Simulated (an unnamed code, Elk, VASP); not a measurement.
**Code comparison for Ti3Os (Fm-3m, 4 atoms in the cell)**

Self-consistent single point.

```yaml
crystal:
  lattice:
    - [0.00000, 3.15897, 3.15897]
    - [3.15897, 0.00000, 3.15897]
    - [3.15897, 3.15897, 0.00000]
  atoms:
    - { symbol: Ti, position: [0.25000, 0.25000, 0.25000] }
    - { symbol: Ti, position: [0.75000, 0.75000, 0.75000] }
    - { symbol: Ti, position: [0.50000, 0.50000, 0.50000] }
    - { symbol: Os, position: [0.00000, 0.00000, 0.00000] }
```
(All three runs started spin-polarised.)

Shared settings, as the unnamed code writes them: kpoints.mp_grid.grid = 6 6 6; scf.occupations.method = gaussian; scf.occupations.width = 0.272 eV. Potentials and cutoffs stand in the table.

```tsv
code	model	size of the net moment (μB/atom)	cutoff
Elk	PBEsol, all-electron FP-LAPW, Elk's shipped species files, APW+lo basis with extra local orbitals	0.00	rgkmax 8
VASP	PBEsol, VASP's PBE PAW potentials (set 64)	0.28	300 eV
unnamed code	PBEsol, PAW files made with PBE	0.27	default
```

The net moments differ, which can mean other magnetic states; other values may part for that reason too.

On the unnamed code's run: spin-orbit coupling is off. The moments on the three Ti atoms are parallel, and a small one on Os points the other way.

The spread over the programs that give each value: size of the net moment within 0.28 μB/atom.

Elk treats all electrons, but the usual bases taken here (sphere radii, linearisation, local orbitals, empty states) were not tested for convergence, so the values are no reference for the others.

On the base mesh (8 8 8) the unnamed code gave a pressure of -7.04 GPa.

The starting cell comes from a database of computed structures (which also holds hypothetical and non-ambient phases and stackings), without a prior relaxation at this level.

Keys are those of the unnamed code.
